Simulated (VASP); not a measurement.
# CeSiPt3 with PBE + U: from relaxation to properties, part 6 of 10

Aim: relax CeSiPt3 with PBE + U, compute its properties on that cell and hold them against experiment. The start is a computed cell from the Materials Project.

VASP 6.6.1, plane waves and PAW; the level of theory is named at each step.

Still holding for the runs below: This run allows spin, but its moments start at zero, where symmetry between the spins tends to hold them, although Ce can carry a moment. The k-mesh is coarse for a metal. DFT+U on an f shell has many metastable occupations, and no search among them was made.

So far. Step 6 (The orders side by side): All patterns lost their moments. Runs that ended non-magnetic differ by up to 2.0 meV an atom among themselves, which is the error from the unlike meshes of the cells. The session goes on with moments started at or near zero. Step 7 (Full relaxation (PBE + U)): It ends with a largest force of 0.004 eV/Å and a pressure of 0.00 GPa.

### 8. Density, ELF and potential (PBE + U)

Level of this step: PBE, DFT+U (Ce f 7 eV), zero-moment start; plane waves and PAW (Ce, Si, Pt) (VASP).

A single point on the relaxed cell gives a clean self-consistent state, with density, ELF and potential written out.

INCAR

```
SYSTEM = CeSiPt3
PREC = Accurate
ENCUT = 400
EDIFF = 1E-06
NELM = 150
ISMEAR = 1
SIGMA = 0.2
LREAL = .FALSE.
ALGO = Normal
GGA = PE
NBANDS = 31
ISPIN = 2
MAGMOM = -0 0 0 0 0
LDAU = .TRUE.
LDAUTYPE = 2
LDAUL = 3 -1 -1
LDAUU = 7 0 0
LDAUJ = 0 0 0
LDAUPRINT = 1
LASPH = .TRUE.
LMAXMIX = 6
AMIX = 0.2
BMIX = 1E-04
AMIX_MAG = 0.8
BMIX_MAG = 1E-04
LORBIT = 11
LWAVE = .FALSE.
LCHARG = .TRUE.
ISIF = 2
LELF = .TRUE.
LVHAR = .TRUE.
```

POSCAR

```
CeSiPt3
1.0
    4.0691992022      0.0000000000      0.0000000000
    0.0000000000      4.0691992022      0.0000000000
    0.0000000000      0.0000000000      5.5232281256
Ce Si Pt
1 1 3
Direct
    0.5000000000      0.5000000000      0.7321907430
    0.0000000000      0.0000000000      0.0056179126
    0.5000000000      0.0000000000      0.2373547345
    0.0000000000      0.5000000000      0.2373547345
    0.0000000000      0.0000000000      0.5878818655
```

KPOINTS

```
Automatic mesh
0
Gamma
5 5 4
0 0 0
```

The projector-augmented-wave data sets are Ce, Si and Pt (PBE family, release 64).

Command:

```
mpirun -np 8 vasp_std
```

What it wrote:

```text
[banner, memory and clock lines left out]
running    8 mpi-ranks, on    1 nodes
 distrk:  each k-point on    8 cores,    1 groups
 distr:  one band on    1 cores,    8 groups

 POSCAR found type information on POSCAR CeSiPt
 POSCAR found :  3 types and       5 ions
 [... a notice as in an earlier step ...]

 LDA part: xc-table for (Slater+PW92), standard interpolation
|                                                                             |
|           W    W    AA    RRRRR   N    N  II  N    N   GGGG   !!!           |
|           W    W   A  A   R    R  NN   N  II  NN   N  G    G  !!!           |
|           W    W  A    A  R    R  N N  N  II  N N  N  G       !!!           |
|           W WW W  AAAAAA  RRRRR   N  N N  II  N  N N  G  GGG   !            |
|           WW  WW  A    A  R   R   N   NN  II  N   NN  G    G                |
|           W    W  A    A  R    R  N    N  II  N    N   GGGG   !!!           |
|                                                                             |
|     The number of bands has been changed from the values supplied in        |
|     The orbitals not found in the WAVECAR file will be initialized with     |
|     random numbers, which is usually adequate. For correlated               |
|     calculations, however, you should redo the groundstate calculation.     |
|     I found NBANDS = 31. Now, NBANDS = 32.                                  |
|                                                                             |

 POSCAR, INCAR and KPOINTS ok, starting setup
 FFT: planning ... GRIDC
 FFT: planning ... GRID_SOFT
 FFT: planning ... GRID
 WAVECAR not read
 entering main loop
       N       E                     dE             d eps       ncg     rms          rms(c)
DAV:   1     0.345397936046E+03    0.34540E+03   -0.16878E+04  2304   0.131E+03
DAV:   2     0.679242850510E+01   -0.33861E+03   -0.28859E+03  2744   0.300E+02
DAV:   3    -0.348393933836E+02   -0.41632E+02   -0.39655E+02  3256   0.102E+02
DAV:   4    -0.364532366467E+02   -0.16138E+01   -0.15937E+01  3824   0.211E+01
DAV:   5    -0.365244435137E+02   -0.71207E-01   -0.71147E-01  3336   0.369E+00    0.207E+01
DAV:   6    -0.330671290691E+02    0.34573E+01   -0.92556E+00  3040   0.163E+01    0.125E+01
DAV:   7    -0.326166735700E+02    0.45046E+00   -0.37759E+00  3672   0.138E+01    0.844E+00
DAV:   8    -0.324316003847E+02    0.18507E+00   -0.15949E+00  4024   0.114E+01    0.652E+00
DAV:   9    -0.323096413829E+02    0.12196E+00   -0.36476E-01  3400   0.414E+00    0.354E+00
DAV:  10    -0.323358780855E+02   -0.26237E-01   -0.10229E-01  3880   0.188E+00    0.214E+00
DAV:  11    -0.323189755658E+02    0.16903E-01   -0.11320E-01  3336   0.332E+00    0.767E-01
DAV:  12    -0.323159640566E+02    0.30115E-02   -0.22298E-02  3640   0.106E+00    0.400E-01
DAV:  13    -0.323196630119E+02   -0.36990E-02   -0.34408E-03  3824   0.324E-01    0.630E-01
DAV:  14    -0.323171237566E+02    0.25393E-02   -0.21272E-03  3800   0.258E-01    0.428E-01
DAV:  15    -0.323164042799E+02    0.71948E-03   -0.29231E-03  3408   0.276E-01    0.271E-01
DAV:  16    -0.323167020033E+02   -0.29772E-03   -0.11701E-03  3384   0.255E-01    0.113E-01
DAV:  17    -0.323168204278E+02   -0.11842E-03   -0.15522E-04  4088   0.646E-02    0.805E-02
DAV:  18    -0.323171771479E+02   -0.35672E-03   -0.20363E-04  3408   0.104E-01    0.615E-02
DAV:  19    -0.323172655742E+02   -0.88426E-04   -0.11714E-04  3920   0.878E-02    0.287E-02
DAV:  20    -0.323172776785E+02   -0.12104E-04   -0.29552E-05  3600   0.463E-02    0.955E-03
DAV:  21    -0.323172811674E+02   -0.34890E-05   -0.10579E-05  3608   0.228E-02    0.434E-03
DAV:  22    -0.323172812969E+02   -0.12948E-06   -0.16728E-06  2360   0.101E-02
   1 F= -.32317281E+02 E0= -.32328153E+02  d E =0.326147E-01  mag=     0.0000
```

Wall time 21 s (8 MPI ranks of Intel Xeon 6975P-C (Granite Rapids), shared host); peak memory 1.1 GiB; 2.1 min of CPU time.

From OUTCAR (step 8):

```text
   k-points           NKPTS =     18   k-points in BZ     NKDIM =     18   number of bands    NBANDS=     32

   ENCUT  =  400.0 eV  29.40 Ry    5.42 a.u.   6.64  6.64  9.01*2*pi/ulx,y,z

   NELECT =      46.0000    total number of electrons

atom =   1  type =  1  l = 3

 onsite density matrix

spin component  1

  0.0593 -0.0000 -0.0460  0.0000  0.0000 -0.0000  0.0000
 -0.0000  0.0139  0.0000  0.0000 -0.0000 -0.0000  0.0000
 -0.0460  0.0000  0.0711 -0.0000 -0.0000 -0.0000 -0.0000
  0.0000  0.0000 -0.0000  0.0145  0.0000 -0.0000 -0.0000
  0.0000 -0.0000 -0.0000  0.0000  0.0711 -0.0000  0.0460
 -0.0000 -0.0000 -0.0000 -0.0000 -0.0000  0.0214  0.0000
  0.0000  0.0000 -0.0000 -0.0000  0.0460  0.0000  0.0593

spin component  2

  0.0593 -0.0000 -0.0460  0.0000  0.0000 -0.0000  0.0000
 -0.0000  0.0139  0.0000  0.0000 -0.0000 -0.0000  0.0000
 -0.0460  0.0000  0.0711 -0.0000  0.0000 -0.0000 -0.0000
  0.0000  0.0000 -0.0000  0.0145  0.0000 -0.0000 -0.0000
  0.0000 -0.0000  0.0000  0.0000  0.0711 -0.0000  0.0460
 -0.0000 -0.0000 -0.0000 -0.0000 -0.0000  0.0214  0.0000
  0.0000  0.0000 -0.0000 -0.0000  0.0460  0.0000  0.0593

 occupancies and eigenvectors

  o =  0.0139  v =  0.0000  0.0000  0.0000  0.0000  0.0000  0.0000  0.0000  0.0000  1.0000 -0.0000 -0.0000  0.0000 -0.0000 -0.0000      0.0000  0.0000  0.0000  0.0000  0.0000  0.0000  0.0000  0.0000  0.0000  0.0000  0.0000  0.0000  0.0000  0.0000
  o =  0.0139  v =  0.0000  1.0000  0.0000  0.0000  0.0000  0.0000 -0.0000  0.0000  0.0000  0.0000  0.0000  0.0000  0.0000  0.0000      0.0000  0.0000  0.0000  0.0000  0.0000  0.0000  0.0000  0.0000  0.0000  0.0000  0.0000  0.0000  0.0000  0.0000
  o =  0.0145  v =  0.0000  0.0000  0.0000  0.0000  0.0000  0.0000  0.0000  0.0000  0.0000  0.0000  1.0000 -0.0000  0.0000  0.0000      0.0000  0.0000  0.0000  0.0000  0.0000  0.0000  0.0000  0.0000  0.0000  0.0000  0.0000  0.0000  0.0000  0.0000
  o =  0.0145  v =  0.0000 -0.0000  0.0000  1.0000 -0.0000  0.0000  0.0000  0.0000  0.0000  0.0000  0.0000  0.0000  0.0000  0.0000      0.0000  0.0000  0.0000  0.0000  0.0000  0.0000  0.0000  0.0000  0.0000  0.0000  0.0000  0.0000  0.0000  0.0000
  o =  0.0188  v =  0.0000  0.0000 -0.0000 -0.0000 -0.6607 -0.0000  0.7507  0.0000  0.0000  0.0000  0.0000  0.0000  0.0000  0.0000      0.0000  0.0000  0.0000  0.0000  0.0000  0.0000  0.0000  0.0000  0.0000  0.0000  0.0000  0.0000  0.0000  0.0000
  o =  0.0188  v = -0.7507  0.0000 -0.6607  0.0000  0.0000 -0.0000  0.0000  0.0000  0.0000  0.0000  0.0000  0.0000  0.0000  0.0000      0.0000  0.0000  0.0000  0.0000  0.0000  0.0000  0.0000  0.0000  0.0000  0.0000  0.0000  0.0000  0.0000  0.0000
  o =  0.0188  v =  0.0000  0.0000  0.0000  0.0000  0.0000  0.0000  0.0000  0.0000  0.0000 -0.0000 -0.0000 -0.6605  0.0000  0.7508      0.0000  0.0000  0.0000  0.0000  0.0000  0.0000  0.0000  0.0000  0.0000  0.0000  0.0000  0.0000  0.0000  0.0000
  o =  0.0188  v =  0.0000  0.0000  0.0000  0.0000  0.0000  0.0000  0.0000 -0.7508  0.0000 -0.6605  0.0000  0.0000 -0.0000  0.0000      0.0000  0.0000  0.0000  0.0000  0.0000  0.0000  0.0000  0.0000  0.0000  0.0000  0.0000  0.0000  0.0000  0.0000
  o =  0.0214  v =  0.0000  0.0000  0.0000  0.0000  0.0000  0.0000  0.0000  0.0000  0.0000 -0.0000 -0.0000  0.0000  1.0000 -0.0000      0.0000  0.0000  0.0000  0.0000  0.0000  0.0000  0.0000  0.0000  0.0000  0.0000  0.0000  0.0000  0.0000  0.0000
  o =  0.0214  v =  0.0000 -0.0000 -0.0000 -0.0000 -0.0000  1.0000  0.0000  0.0000  0.0000  0.0000  0.0000  0.0000  0.0000  0.0000      0.0000  0.0000  0.0000  0.0000  0.0000  0.0000  0.0000  0.0000  0.0000  0.0000  0.0000  0.0000  0.0000  0.0000
  o =  0.1116  v =  0.0000  0.0000  0.0000  0.0000  0.7507  0.0000  0.6607  0.0000  0.0000  0.0000  0.0000  0.0000  0.0000  0.0000      0.0000  0.0000  0.0000  0.0000  0.0000  0.0000  0.0000  0.0000  0.0000  0.0000  0.0000  0.0000  0.0000  0.0000
  o =  0.1116  v =  0.6607  0.0000 -0.7507  0.0000  0.0000 -0.0000  0.0000  0.0000  0.0000  0.0000  0.0000  0.0000  0.0000  0.0000      0.0000  0.0000  0.0000  0.0000  0.0000  0.0000  0.0000  0.0000  0.0000  0.0000  0.0000  0.0000  0.0000  0.0000
  o =  0.1116  v =  0.0000  0.0000  0.0000  0.0000  0.0000  0.0000  0.0000  0.6605  0.0000 -0.7508  0.0000  0.0000 -0.0000  0.0000      0.0000  0.0000  0.0000  0.0000  0.0000  0.0000  0.0000  0.0000  0.0000  0.0000  0.0000  0.0000  0.0000  0.0000
  o =  0.1116  v =  0.0000  0.0000  0.0000  0.0000  0.0000  0.0000  0.0000  0.0000  0.0000  0.0000  0.0000  0.7508 -0.0000  0.6605      0.0000  0.0000  0.0000  0.0000  0.0000  0.0000  0.0000  0.0000  0.0000  0.0000  0.0000  0.0000  0.0000  0.0000

 E-fermi :   9.8597

 spin component 1
 k-point     1 :       0.0000    0.0000    0.0000
  band No.  band energies     occupation
    ...
     20       8.1706      1.00000
     21       8.3512      1.00000
     22       9.5900      1.03347
     23       9.8043      0.72475
     24       9.8043      0.72475
     25      10.2333     -0.01196
     26      10.2333     -0.01196
     27      10.4102     -0.00035
     28      10.8066     -0.00000
     29      10.8118     -0.00000
    ...

 k-point     2 :       0.2000    0.0000    0.0000
  band No.  band energies     occupation
    ...
     19       7.7234      1.00000
     20       7.9466      1.00000
     21       8.4473      1.00000
     22       8.7958      1.00000
     23       9.1133      1.00000
     24      10.1105     -0.03533
     25      10.1977     -0.01899
     26      10.3785     -0.00075
     27      10.4815     -0.00005
     28      10.7845     -0.00000
    ...

  Total       -0.0167103     -0.0167103     -0.0034989      0.0000000      0.0000000      0.0000000
  in kB       -0.2927414     -0.2927414     -0.0612959      0.0000000      0.0000000      0.0000000
  external PRESSURE =      -0.2155929 kB  Pullay stress =       0.0000000 kB

 POSITION                                       TOTAL-FORCE (eV/Angst)
 -----------------------------------------------------------------------------------
      2.03460      2.03460      4.04406         0.000000     -0.000000     -0.004033
      0.00000      0.00000      0.03103         0.000000      0.000000      0.001431
      2.03460      0.00000      1.31096         0.000000      0.000000      0.002715
      0.00000      2.03460      1.31096         0.000000      0.000000      0.002715
      0.00000      0.00000      3.24701        -0.000000     -0.000000     -0.002829
 -----------------------------------------------------------------------------------
    total drift:                                0.000000      0.000000      0.000820

  FREE ENERGIE OF THE ION-ELECTRON SYSTEM (eV)
  ---------------------------------------------------
  free  energy   TOTEN  =       -32.3172812969 eV

  energy  without entropy=      -32.3498959830  energy(sigma->0) =      -32.32815286

 magnetization (x)
# of ion       s       p       d       f       tot
--------------------------------------------------
    1       -0.000  -0.000   0.000  -0.000  -0.000
    2       -0.000   0.000   0.000   0.000  -0.000
    3        0.000   0.000  -0.000   0.000  -0.000
    4        0.000   0.000  -0.000   0.000  -0.000
    5        0.000   0.000  -0.000   0.000   0.000
--------------------------------------------------
tot         -0.000   0.000  -0.000  -0.000  -0.000

[... 3 parts as in an earlier step ...]

[... 17 further parts left out ...]
```

With spin, VASP writes an ELF for each channel.

This step gave:

```yaml
scf_cycles: 22
bands: 32
fermi_energy: 9.860 eV
pressure: -0.02156 GPa
```

Valence electrons inside each PAW sphere by angular momentum. Sphere charges, by row:

```tsv
atom	s (e)	p (e)	d (e)	f (e)	tot (e)
Ce1	2.005	5.743	0.991	0.617	9.356
Si2	0.74	0.897	0	0	1.637
Pt3	0.681	0.614	8.074	0	9.369
Pt4	0.681	0.614	8.074	0	9.369
Pt5	0.799	0.604	8.112	0	9.515
```

Valence density in the ac plane at fractional y = 0.000, with atoms of Si and Pt within 0.2 Å of it. It is the smooth field of the valence electrons, not physical close to the nuclei.

Ten even steps from '_' (-0.1 e/Å³) to '@' (3.5 e/Å³), each cell a mean:
```
____....____________......__
........______________......
........______________......
::::....______________....::
----::..____________....::--
++==--....__________..::--++
%%##==::..__________..--++##
@@%%++::..__________..--**%%
%%##==::..__________..--++##
++++--................::--++
--::....................::::
..........::--==--::........
____....::==****++--....____
____....--++%%@@##++::..____
........--**%%@@##++::......
........--==**##**==::......
........::--==++==--::......
____........::::::........__
____......................__
```
Columns run along a (4.1 Å), rows up along c (5.5 Å). Atoms in or near the plane, at fractional coordinates: Si at (0.00, 0.01), Pt at (0.50, 0.24), Pt at (0.00, 0.59).

ELF of up spins in the ac plane at fractional y = 0.000, with atoms of Si and Pt within 0.2 Å of it. It is the smooth field of the valence electrons, not physical close to the nuclei.

Values, 19 rows by 14 columns, each cell a mean:
```
0.23 0.30 0.50 0.58 0.50 0.40 0.34 0.33 0.36 0.42 0.55 0.58 0.41 0.27
0.62 0.61 0.61 0.57 0.43 0.31 0.24 0.23 0.26 0.34 0.49 0.58 0.61 0.62
0.74 0.72 0.65 0.54 0.37 0.24 0.15 0.13 0.17 0.27 0.44 0.57 0.69 0.73
0.59 0.57 0.52 0.48 0.38 0.25 0.13 0.10 0.16 0.28 0.43 0.49 0.54 0.58
0.40 0.40 0.41 0.41 0.40 0.31 0.16 0.13 0.21 0.34 0.42 0.41 0.40 0.40
0.13 0.18 0.33 0.40 0.41 0.35 0.21 0.17 0.26 0.38 0.41 0.39 0.27 0.16
0.02 0.03 0.21 0.37 0.39 0.35 0.25 0.21 0.29 0.37 0.40 0.35 0.12 0.02
0.08 0.01 0.16 0.34 0.35 0.33 0.27 0.25 0.29 0.33 0.37 0.31 0.07 0.00
0.02 0.03 0.20 0.33 0.31 0.30 0.28 0.28 0.29 0.30 0.33 0.31 0.11 0.02
0.10 0.15 0.29 0.32 0.29 0.29 0.29 0.30 0.29 0.29 0.30 0.33 0.24 0.13
0.28 0.29 0.31 0.29 0.29 0.31 0.33 0.34 0.32 0.30 0.29 0.30 0.31 0.29
0.25 0.25 0.26 0.27 0.31 0.31 0.26 0.25 0.28 0.32 0.29 0.27 0.25 0.25
0.19 0.21 0.24 0.27 0.30 0.20 0.07 0.05 0.11 0.23 0.30 0.26 0.23 0.20
0.21 0.23 0.26 0.30 0.29 0.10 0.00 0.00 0.02 0.15 0.33 0.29 0.25 0.22
0.31 0.33 0.35 0.37 0.32 0.10 0.00 0.00 0.02 0.16 0.38 0.36 0.35 0.32
0.39 0.46 0.52 0.48 0.40 0.20 0.04 0.03 0.08 0.26 0.45 0.49 0.52 0.44
0.29 0.45 0.64 0.60 0.47 0.35 0.21 0.19 0.26 0.39 0.52 0.62 0.59 0.39
0.12 0.30 0.64 0.69 0.53 0.42 0.38 0.38 0.39 0.44 0.60 0.70 0.53 0.23
0.06 0.19 0.54 0.66 0.56 0.43 0.38 0.37 0.39 0.46 0.62 0.66 0.40 0.14
```
Columns run along a (4.1 Å), rows up along c (5.5 Å). Atoms in or near the plane, at fractional coordinates: Si at (0.00, 0.01), Pt at (0.50, 0.24), Pt at (0.00, 0.59).

Electrostatic potential energy in the ac plane at fractional y = 0.000, with atoms of Si and Pt within 0.2 Å of it. With pseudopotentials it is smooth inside the atoms' cores, unlike the true potential.

Ten even steps from '0' (-75 eV) to '9' (2 eV), each cell a mean:
```
00589999999830
24799999999863
78999999999988
88999999999998
66899999999976
23689999999853
01479999999621
00369999998520
01479999999631
23689999999853
66899988899976
99998755579999
99997422358999
99995200137999
99985200137999
78886311247988
35788643468864
00589887899830
00489999999710
```
Columns run along a (4.1 Å; values clipped at the 3rd and 97th percentile), rows up along c (5.5 Å). Atoms in or near the plane, at fractional coordinates: Si at (0.00, 0.01), Pt at (0.50, 0.24), Pt at (0.00, 0.59).

In this run the pressure is -0.02 GPa, small enough to go on.

(Continued in part 7 of 10.)

[Lines on the potential files, build, host, timing and source positions are cut from VASP's logs without a mark.]

[Logs are printed without paths, hosts, clocks, repeated set-up lines and the standing remarks that a program may print on its own settings, such as how far it seeks lower states.]

[Hosts, paths, dates, database ids (printed as entryN), source tags and the programs' standing remarks are cut or masked in the printed files.]

[A measured line is paired with the nearest computed mode of its activity, which favours agreement.]

[In band tables of VASP the shares of atoms and orbitals are scaled to a sum of 1 inside the atoms' spheres.]
